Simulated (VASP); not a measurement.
VASP runs on CsCl (space group Pm-3m) share one base input (PBE GGA, plane waves, VASP's PBE PAW potentials (set 64)) and change the settings named in each case.

**KPOINTS**
```
Automatic mesh
0
Gamma
4 4 4
0 0 0
```

**POSCAR**
```
CsCl
4.1159370
  1.0000000000   0.0000000000   0.0000000000
  0.0000000000   1.0000000000   0.0000000000
  0.0000000000   0.0000000000   1.0000000000
Cs Cl
1 1
Cart
  0.0000000000   0.0000000000   0.0000000000
  0.5000000000   0.5000000000   0.5000000000
```

INCAR:
```
SYSTEM = CsCl
PREC = Accurate
ENCUT = 300
EDIFF = 1E-6
NELM = 100
ALGO = Normal
LREAL = .FALSE.
LASPH = .TRUE.
ISMEAR = -1
SIGMA = 0.01
GGA = PE
LMAXMIX = 4
LWAVE = .FALSE.
LCHARG = .FALSE.
ISIF = 2
```

POTCAR, in this order: Cs_sv Cl (PBE.64 set). Program: vasp_std.

Question: The input is changed, and against the base run the pressure is nearly the same; the band gap falls by 0.07 eV. Which change was made?
A) GGA removed, POTCAR Cs_sv Cl (LDA.64 set)
B) GGA_COMPAT = .FALSE., LNONCOLLINEAR = .TRUE., LSORBIT = .TRUE., MAGMOM = 0.0 0.0 0.0 0.0 0.0 0.0, program vasp_ncl
C) KPOINTS 5×5×5 Γ-centred mesh

Answer: B, GGA_COMPAT = .FALSE., LNONCOLLINEAR = .TRUE., LSORBIT = .TRUE., MAGMOM = 0.0 0.0 0.0 0.0 0.0 0.0, program vasp_ncl

At this cut-off the stress carries a Pulay error, which pulls relaxed volumes low. Unless said otherwise, spin-orbit coupling is left out, though it shifts the bands of the heavy elements here.

The structure comes from a computed database's CsCl entry; how it stands against other phases isn't given here. The cell was not relaxed at this level, and it may have been scaled.
